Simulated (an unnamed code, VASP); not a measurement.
# TiTe2: VASP beside the unnamed code, part 2 of 2

Aim: how closely do two programs agree when they are given the same cell, functional and k mesh? The cell is taken from a series of runs on this material, whose earlier steps may have relaxed, scaled, displaced or heated it; both programs get it as it stands.

VASP 6.6.1 and the unnamed code.

So far: Starting point; VASP: zone-centre phonons, PBE, pair 1.

## Step 3: unnamed code: zone-centre phonons, PBE, pair 1

Level of this step: the unnamed code beside VASP: Kohn-Sham DFT, plane waves, PBE (unnamed code).

The unnamed code runs on its PAW soft_1 files.

The same cell, functional and mesh now go to the unnamed code, which takes its cutoff from its data sets.

The input, input.yaml:

```yaml
crystal:
  lattice:
    - [3.8977833297, 0.0, 0.0]
    - [-1.9488916648, 3.3755793819, 0.0]
    - [0.0, 0.0, 31.0]
  atoms:
    - { symbol: Ti, position: [0.3333333333, 0.6666666667, 0.3225806452] }
    - { symbol: Te, position: [0.6666666667, 0.3333333333, 0.378893475] }
    - { symbol: Te, position: [0.6666666667, 0.3333333333, 0.2662678153] }
  periodic: [true, true, false]
kpoints:
  mp_grid: { grid: [12, 12, 1] }
hamiltonian:
  xc: pbe
  pseudopotentials: { kind: paw, paw: { folder: soft_1 } }
scf:
  occupations: { method: fixed }
output:
  eigenvalues: true
phonons:
  method: dfpt
```

Launch:

```sh
> dft run input.yaml --threads 4 --pin off --max-ram 16384MiB --backend cpu --events-out ev --progress --plain --runs-dir out
```

Numbers of over 12 decimals in the logs are rounded to 6 here.

The log of the run:

```text
Warning: crystal.symmetry: narrowed to the stabiliser of the run's FFT grids — unitary ops 12 → 6. A phonons.method: dfpt run fills in the rows of the dynamical matrix that it does not solve by its symmetry operations, which is exact only for operations that map its FFT grids onto themselves: filled in by any other, the frequencies could depend on the order in which like atoms are typed, or, by more than the grids' own error, on where the crystal sits among the grids' points. Excluded: 6 operations. The run can therefore solve more perturbations, solve them on more k-points, or both, and cost more. [rest of the remark cut]
Engine: dft, aarch64-unknown-linux-gnu
Pseudopotentials: kind: paw
Pseudopotential: Ti, paw, valence charge 12, recommended cutoff 420 eV (normal), soft_1/Ti.paw
Pseudopotential: Te, paw, valence charge 16, recommended cutoff 420 eV (normal), soft_1/Te.paw
Functional definition: PBE
  parameter kappa = 0.804
  parameter beta = 0.066725
  exchange = pbe_x(kappa = kappa, mu = beta*pi^2/3)
  correlation = pbe_c(beta = beta)
Crystal: 3 atoms, lattice volume = 407.876 Å³
Basis set: ecut = 420 eV, 8035 PW (Γ), exchange–correlation on 54×54×432 points (8 copies of the dense FFT grid, shifted against one another)
Bands: 27, of which v1, the nominal top of the filled ones, is band 22 counted from 1 (21 counted from 0)
Symmetry: 12 space group operations
k-points: 43 of 144 (irreducible under 2 space group operations, time reversal used)
Non-local potential: Ti, projectors of the file, l = 0: 3, l = 1: 2, l = 2: 3, l = 3: 1
Non-local potential: Te, projectors of the file, l = 0: 2, l = 1: 2, l = 2: 2, l = 3: 1
PAW form: soft (Blöchl's): semilocal exchange-correlation on the pseudo side does not see the compensation charge
PAW one-centre angular grid: Ti, 590 points (default); XC on 64 Gauss nodes
PAW one-centre angular grid: Te, 590 points (default); XC on 64 Gauss nodes
Initial density: superposition of atomic densities (neutral atoms: chi_scale 0, normalization atom)
Initial wavefunctions: pseudopotential atomic-orbital guess
Functional: x = pbe(κ = 0.804, μ = 0.219515), c = pbe(β = 0.066725)
iter 1 solved again at ethr=2.39e-3 eV; its pass at ethr=3.10e-3 eV (dr2=1.05e0 eV) is discarded
SCF iter   1: F=—  HF=-16461.654533 eV  |F-HF|=—  |Δ(HF+E_count)|=         —  Δρ=1.56e-2  dr2=1.05e0  ethr=2.39e-3  ⟨swp⟩=1.5  Hψ=6912  notcnv=0  defer=91
preconditioner: auto → Resta (q_TF=auto, 1.882 Å⁻¹)  ε∞=2.5  [insulator: Δε(μ)=0.410 eV  Ē_g=5.987 eV  n_scr=36 (ndim 8)  ℏωp=7.4 eV  f_vac=0.748  ε∞_Penn≈2.5  vacuum switching on, ρ_ref=2.6e-3 e/Å³]
SCF iter   2: F=—  HF=-16461.524548 eV  |F-HF|=—  |Δ(HF+E_count)|=   1.30e-1  Δρ=1.06e-2  dr2=8.00e-1  ethr=2.39e-3  ⟨swp⟩=4.5  Hψ=2453  notcnv=0  defer=92
SCF iter   3: F=—  HF=-16461.654648 eV  |F-HF|=—  |Δ(HF+E_count)|=   1.30e-1  Δρ=1.49e-2  dr2=1.94e0  ethr=1.82e-3  ⟨swp⟩=4.3  Hψ=2196  notcnv=0  defer=104  recentre
SCF iter   4: F=—  HF=-16461.461591 eV  |F-HF|=—  |Δ(HF+E_count)|=   1.93e-1  Δρ=2.20e-3  dr2=2.09e-2  ethr=1.82e-3  ⟨swp⟩=3.7  Hψ=1963  notcnv=0  defer=115
SCF iter   5: F=—  HF=-16461.462680 eV  |F-HF|=—  |Δ(HF+E_count)|=   1.09e-3  Δρ=1.24e-3  dr2=1.05e-2  ethr=4.74e-5  ⟨swp⟩=4.0  Hψ=2420  notcnv=0  defer=127
SCF iter   6: F=—  HF=-16461.462340 eV  |F-HF|=—  |Δ(HF+E_count)|=   3.40e-4  Δρ=6.87e-4  dr2=3.72e-3  ethr=2.39e-5  ⟨swp⟩=4.1  Hψ=1709  notcnv=0  defer=127
SCF iter   7: F=—  HF=-16461.462103 eV  |F-HF|=—  |Δ(HF+E_count)|=   2.37e-4  Δρ=3.51e-4  dr2=9.63e-4  ethr=8.47e-6  ⟨swp⟩=2.3  Hψ=1489  notcnv=0  defer=126
SCF iter   8: F=—  HF=-16461.462005 eV  |F-HF|=—  |Δ(HF+E_count)|=   9.78e-5  Δρ=1.01e-4  dr2=8.11e-5  ethr=2.19e-6  ⟨swp⟩=2.3  Hψ=1453  notcnv=0  defer=128
SCF iter   9: F=—  HF=-16461.461987 eV  |F-HF|=—  |Δ(HF+E_count)|=   1.87e-5  Δρ=2.19e-5  dr2=4.33e-6  ethr=1.84e-7  ⟨swp⟩=2.4  Hψ=1579  notcnv=0  defer=121
SCF iter  10: F=—  HF=-16461.462051 eV  |F-HF|=—  |Δ(HF+E_count)|=   6.43e-5  Δρ=4.40e-6  dr2=1.40e-7  ethr=9.84e-9  ⟨swp⟩=2.6  Hψ=1958  notcnv=0  defer=117
SCF iter  11: F=—  HF=-16461.462051 eV  |F-HF|=—  |Δ(HF+E_count)|=   1.13e-8  Δρ=1.19e-6  dr2=1.14e-8  ethr=3.19e-10  ⟨swp⟩=3.0  Hψ=1853  notcnv=0  defer=115
SCF iter  12: F=-16461.462051 eV  HF=-16461.462051 eV  |F-HF|=4.73e-11  |Δ(HF+E_count)|=  4.47e-10  Δρ=9.82e-8  dr2=7.23e-11  ethr=1.00e-12  ⟨swp⟩=23.8  Hψ=12543  notcnv=0
SCF 1 converged in 12 iterations: F = -16461.462051 eV  dr2 = 7.23e-11
  greatest PAW one-centre occupation: 0.999 electrons in one spin orbital (limit 2), on the Ti atom at site 0 (counted from 0), in its partial waves of l = 0
DFPT response loops at Γ: preconditioner auto → none (the input reference at scf.mixing.eps_inf says where Resta's filter doesn't serve); β = 0.50; Broyden in place of MSR1
SCF converged after 12 iterations
Free energy (F): -16461.462051 eV
Harris-Foulkes:  -16461.462051 eV  (|F-HF|=4.73e-11)
Internal energy: -16461.462051 eV  (E = F + TS)
E sigma→0 (E₀):  -16461.462051 eV
Fermi energy:    -5.600482 eV
--- Per-component energies (eV) ---
  E_band       = -1335.635131
  E_kinetic    = 621.171198
  E_local      = -83393.049667  (includes V_loc(G=0)·N_el)
  E_nonlocal   = 193.107728
  E_hartree    = 41278.401071
  E_xc         = -359.055314
  E_vxc        = -346.557965  (∫ρ·V_xc dr)
  E_paw        = -10385.490042  (= ΣΔE_a)
  E_vpaw       = -967.109069  (= ΣTr[D̂ρ^β])
  E_aug_tail   = 0.000106  (compensation charges beyond the density's cutoff)
  E_ewald      = 35583.452869
  E_smearing   = -0.000000  (= −TS)
  E_closure    = 0.000000  (closes the sum)
  Σ components = -16461.462051   (vs F -16461.462051, Δ=0.00e0)
--- Band table (eV; the first three rows and the last of 43) ---
  k-point 0: bands = [... 18 lower, -6.4072, -5.9735, -5.6399, -5.6399, -4.4485, -2.9493, -2.9493, -2.8149, ... 1 higher]
  k-point 1: bands = [... 18 lower, -6.3826, -6.1135, -5.7378, -5.6279, -4.4992, -3.1736, -3.0683, -2.9395, ... 1 higher]
  k-point 2: bands = [... 18 lower, -6.5088, -6.3156, -5.9775, -5.6930, -4.6713, -3.4130, -3.4062, -3.2345, ... 1 higher]
  k-point 42: bands = [... 18 lower, -7.9378, -7.4371, -7.1972, -5.8378, -4.9269, -3.9490, -3.6585, -3.1624, ... 1 higher]
--- Phonons (Γ-DFPT): 6 representative perturbations + reference, on 43 of 144 k-points (Σ response iterations 26) ---
  ASR residual: 2.356e-4 → 0.000e0 eV/Å²; symmetrization residual: 1.868e-5 eV/Å²
  The last average, over the group as it would stand without the narrowing to the FFT grids, took up to 2.881e-6 eV/Å² of the zone centre's force constants
  ASR residual per site (eV/Å²): 2.36e-4 4.99e-5 4.41e-5
  Γ frequencies (cm⁻¹): 0.00 0.00 0.00 44.95 44.95 144.99 193.89 193.89 226.47
  non-analytic LO–TO correction: not included (Born effective charges unavailable; polar crystals: no LO–TO splitting at Γ)
```

Elapsed: 1.8 min, on 4 threads of Arm Neoverse V1, shared host; peak memory 1.9 GiB.

## Step 4: Side by side

Known differences besides the potentials themselves: fixed occupations in the unnamed code, narrow Gaussian smearing in VASP; the unnamed code cuts the interaction across the vacuum, VASP repeats the sheet without a dipole correction; the data sets hold 44 valence electrons in the unnamed code (on its PAW soft_1 files) and 24 in VASP; the cutoff is 420 eV in the unnamed code and 500 eV in VASP. Total energies have different zeros and are not compared.

Compared:

| quantity | unnamed code | VASP | difference |
| --- | --- | --- | --- |
| optical mode 1 to 2 (cm⁻¹) | 45.0 | 44.5 | +0.5 |
| optical mode 3 (cm⁻¹) | 145.0 | 145.2 | -0.16 % |
| optical mode 4 to 5 (cm⁻¹) | 193.9 | 193.9 | +0.01 % |
| optical mode 6 (cm⁻¹) | 226.5 | 226.2 | +0.10 % |

Modes are paired by rising frequency, not by their patterns, so a pair may set unlike modes beside each other; they are those without the splitting of longitudinal modes. Where the cell holds vacuum, a pressure given here is an average over it and none of the material.

## Step 5: VASP: zone-centre phonons, PBE, pair 2

Second derivatives magnify differences that forces hide, and they need a tight electronic threshold.

The input, INCAR:

```
SYSTEM = TiTe2
PREC = Accurate
ENCUT = 500
EDIFF = 1E-08
NELM = 120
ISMEAR = 0
SIGMA = 0.01
LREAL = .FALSE.
ALGO = Normal
GGA = PE
NBANDS = 18
LASPH = .TRUE.
LORBIT = 11
LWAVE = .FALSE.
LCHARG = .FALSE.
ISIF = 2
IBRION = 8
GGA_COMPAT = .FALSE.
EFERMI = MIDGAP
NELMDL = -8
KPAR = 2
```

The input, POSCAR:

```
TiTe2
1.0
    3.9352620155      0.0000000000      0.0000000000
   -1.9676310077      3.4080368760      0.0000000000
    0.0000000000      0.0000000000     31.0000000000
Ti Te
1 2
Direct
    0.3333333333      0.6666666667      0.3225806452
    0.6666666666      0.3333333334      0.3785897359
    0.6666666666      0.3333333334      0.2665715544
```

The input, KPOINTS:

```
Automatic mesh
0
Gamma
12 12 1
0 0 0
```

The projector-augmented-wave data sets are Ti_sv and Te (PBE family, release 64).

Launch:

```sh
> mpirun -np 2 vasp_std
```

The log of the run:

```text
[... set-up lines as in an earlier step ...]
 entering main loop
       N       E                     dE             d eps       ncg     rms          rms(c)
DAV:   1     0.146743553828E+03    0.14674E+03   -0.97524E+03   836   0.921E+02
DAV:   2     0.160480674596E+01   -0.14514E+03   -0.14228E+03   912   0.215E+02
DAV:   3    -0.173422412941E+02   -0.18947E+02   -0.18842E+02  1280   0.707E+01
DAV:   4    -0.184329001199E+02   -0.10907E+01   -0.10843E+01   912   0.165E+01
[...]
DAV:  30    -0.157525198935E+02   -0.15556E-06   -0.28366E-10   546   0.204E-04    0.136E-04
DAV:  31    -0.157525200130E+02   -0.11950E-06    0.24951E-10   544   0.127E-04    0.103E-04
DAV:  32    -0.157525200211E+02   -0.80236E-08    0.12737E-09   410   0.805E-05
   1 F= -.15752520E+02 E0= -.15752520E+02  d E =0.000000E+00
 Linear response reoptimize wavefunctions to high precision
DAV:   1    -0.157525200417E+02   -0.20638E-07    0.72460E-10   586   0.153E-04
DAV:   2    -0.157525200417E+02    0.90949E-12    0.13413E-09   418   0.392E-05
[...]
RMM:  14    -0.435334377955E-01   -0.51016E-08    0.15442E-07  7048   0.948E-05    0.497E-06
RMM:  15    -0.435334241274E-01    0.13668E-07   -0.79013E-08  7150   0.512E-05    0.288E-06
RMM:  16    -0.435334297884E-01   -0.56610E-08    0.33571E-08  7169   0.294E-05    0.131E-06
 first order change of Fermi-energy   0.78633E-04
 force on displaced ion       2 direction 1 :  -1.754   0.002   0.003
 Linear response progress:
  Degree of freedom:   4/  4
       N       E                     dE             d eps       ncg     rms          rms(c)
RMM:   1    -0.777526149298E-01   -0.77753E-01    0.36292E-02  1592   0.107E+00
RMM:   2    -0.768463437558E-01    0.90627E-03   -0.42786E-03  1488   0.304E-01    0.108E-01
RMM:   3    -0.770509788469E-01   -0.20464E-03   -0.10612E-03  1318   0.233E-01    0.140E-01
RMM:   4    -0.767717674560E-01    0.27921E-03   -0.35795E-04  1260   0.166E-01    0.428E-02
[...]
RMM:  16    -0.768153322643E-01   -0.59024E-07   -0.21364E-07  1630   0.858E-05    0.152E-05
RMM:  17    -0.768153350139E-01   -0.27497E-08   -0.12793E-07  1538   0.808E-05    0.665E-06
RMM:  18    -0.768153433652E-01   -0.83513E-08   -0.32408E-08  1682   0.287E-05    0.622E-06
 first order change of Fermi-energy  -0.14821E+00
 force on displaced ion       2 direction 3 :  -0.000  -0.000  -6.678
 Linear response finished
```

OUTCAR, selected parts (step 5):

```text
  Total       -2.5653673     -2.5653673      0.0393556     -0.0000000     -0.0000000      0.0000000
  in kB       -9.8859975     -9.8859975      0.1516622     -0.0000000     -0.0000000      0.0000000
  external PRESSURE =      -6.5401109 kB  Pullay stress =       0.0000000 kB

 POSITION                                       TOTAL-FORCE (eV/Angst)
 -----------------------------------------------------------------------------------
     -0.00000      2.27202     10.00000        -0.000000      0.000000     -0.000000
      1.96763      1.13601     11.73628         0.000000     -0.000000      0.014917
      1.96763      1.13601      8.26372         0.000000     -0.000000     -0.014917
 -----------------------------------------------------------------------------------
    total drift:                                0.000001     -0.000001     -0.000018

[... 1 part as in an earlier step ...]

[... 1 further part left out ...]
```

## Step 6: unnamed code: zone-centre phonons, PBE, pair 2

The same cell, functional and mesh now go to the unnamed code, which takes its cutoff from its data sets.

The cell is taken from a series of runs on this material, whose earlier steps may have relaxed, scaled, displaced or heated it; both programs get it as it stands.

input.yaml, the sections that differ from step 3:

```yaml
crystal:
  lattice:
    - [3.9352620155, 0.0, 0.0]
    - [-1.9676310077, 3.408036876, 0.0]
    - [0.0, 0.0, 31.0]
  atoms:
    - { symbol: Ti, position: [0.3333333333, 0.6666666667, 0.3225806452] }
    - { symbol: Te, position: [0.6666666667, 0.3333333333, 0.3785897359] }
    - { symbol: Te, position: [0.6666666667, 0.3333333333, 0.2665715544] }
  periodic: [true, true, false]
# kpoints, hamiltonian, scf, output, phonons: as in step 3
```

Launch:

```sh
> dft run input.yaml --threads 4 --pin off --max-ram 16384MiB --backend cpu --events-out ev --progress --plain --runs-dir out
```

The log of the run:

```text
[...]
Crystal: 3 atoms, lattice volume = 415.757 Å³
Basis set: ecut = 420 eV, 8227 PW (Γ), exchange–correlation on 54×54×432 points (8 copies of the dense FFT grid, shifted against one another)
Bands: 27, of which v1, the nominal top of the filled ones, is band 22 counted from 1 (21 counted from 0)
Symmetry: 12 space group operations
[...]
k-point 2: bands = [... 18 lower, -6.5161, -6.3978, -6.0325, -5.6647, -4.6876, -3.4810, -3.4618, -3.3183, ... 1 higher]
  k-point 42: bands = [... 18 lower, -7.9519, -7.4529, -7.1872, -5.8154, -4.9720, -4.0371, -3.7209, -3.2099, ... 1 higher]
[...]
ASR residual: 7.102e-5 → 0.000e0 eV/Å²; symmetrization residual: 2.928e-5 eV/Å²
[...]
ASR residual per site (eV/Å²): 5.20e-5 6.82e-5 7.10e-5
  Γ frequencies (cm⁻¹): 0.00 0.00 0.00 40.35 40.35 144.45 192.81 192.81 218.22
[...]
[key lines of the parts left out:]
SCF converged after 13 iterations
Free energy (F): -16461.417408 eV
Fermi energy:    -5.595018 eV
```

The job ended after 1.8 min (4 threads of Arm Neoverse V1, shared host; peak memory 1.9 GiB).

## Step 7: Comparison

What differs besides the data sets and the points named for the pairs above, as far as they apply: the data sets hold 44 valence electrons in the unnamed code (on its PAW soft_1 files) and 24 in VASP. Total energies have different zeros and are not compared.

Compared:

| quantity | unnamed code | VASP | difference |
| --- | --- | --- | --- |
| optical mode 1 to 2 (cm⁻¹) | 40.4 | 39.9 | +0.5 |
| optical mode 3 (cm⁻¹) | 144.4 | 144.7 | -0.17 % |
| optical mode 4 to 5 (cm⁻¹) | 192.8 | 193.6 | -0.39 % |
| optical mode 6 (cm⁻¹) | 218.2 | 218.4 | -0.09 % |

Modes are paired by rising frequency, not by their patterns, so a pair may set unlike modes beside each other; they are those without the splitting of longitudinal modes. Where the cell holds vacuum, a pressure given here is an average over it and none of the material.

## Step 8: What came out

```
r.m.s. difference of the optical zone-centre modes, each program's sorted by frequency (zone-centre phonons, PBE, pair 1) : 0.31 cm⁻¹
r.m.s. difference of the optical zone-centre modes, each program's sorted by frequency (zone-centre phonons, PBE, pair 2) : 0.53 cm⁻¹
```

The r.m.s. difference of the optical zone-centre modes, each program's sorted by frequency is 0.31 cm⁻¹ (zone-centre phonons, PBE, pair 1). The data sets hold unlike numbers of valence electrons (44 in the unnamed code and 24 in VASP), so part of the differences may come from the potentials. How closely two codes agree says nothing of how well the functional describes the real material.

[Lines on the potential files, build, host, timing and source positions are cut from VASP's logs without a mark.]

[Logs are printed without paths, hosts, clocks, repeated set-up lines and the standing remarks that a program may print on its own settings, such as how far it seeks lower states.]

[Hosts, paths, dates, database ids (printed as entryN), source tags and the programs' standing remarks are cut or masked in the printed files.]

[VASP runs that did not converge can be left out without a line of their own.]
